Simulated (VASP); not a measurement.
OSZICAR of a VASP run on CsCl (CsCl type):

OSZICAR:
```
       N       E                     dE             d eps       ncg     rms          rms(c)
DAV:   1     0.862946436049E+02    0.86295E+02   -0.60664E+03  1536   0.944E+02
DAV:   2    -0.875029241273E+00   -0.87170E+02   -0.81045E+02  2304   0.174E+02
DAV:   3    -0.685843587628E+01   -0.59834E+01   -0.59611E+01  1928   0.519E+01
DAV:   4    -0.691926680600E+01   -0.60831E-01   -0.60798E-01  1840   0.643E+00
DAV:   5    -0.692014581337E+01   -0.87901E-03   -0.87890E-03  1944   0.764E-01    0.232E+00
DAV:   6    -0.655124705429E+01    0.36890E+00   -0.62883E-01  1788   0.463E+00    0.177E+00
DAV:   7    -0.650703404965E+01    0.44213E-01   -0.20694E-01  2096   0.257E+00    0.105E+00
DAV:   8    -0.650780178307E+01   -0.76773E-03   -0.14905E-02  1856   0.922E-01    0.137E-01
DAV:   9    -0.650809214478E+01   -0.29036E-03   -0.33327E-03  1972   0.376E-01    0.114E-01
DAV:  10    -0.650824787066E+01   -0.15573E-03   -0.27178E-04  1856   0.141E-01    0.206E-02
DAV:  11    -0.650826529754E+01   -0.17427E-04   -0.35378E-05  1972   0.442E-02    0.577E-03
DAV:  12    -0.650826504199E+01    0.25555E-06   -0.82661E-06  1868   0.184E-02
   1 F= -.65082650E+01 E0= -.65082650E+01  d E =-.275198E-13
```

Task: Which electronic solver shows in the log?

Result: It is blocked Davidson (ALGO = Normal, or the opening steps of other solvers). The INCAR had ALGO = Normal.

Task: Can the final energy be trusted as converged?

Result: Self-consistency was reached. It stopped with EDIFF = 1E-6, NELM = 100 (PBE GGA, plane waves, VASP's PBE PAW potentials (set 64)).

The compound is CsCl in the CsCl type structure. The cubic cell is strained to an orthorhombic one (a = 4.01, b = 4.23, c = 4.06 Å) and was not relaxed, and atoms are displaced from their ideal sites.
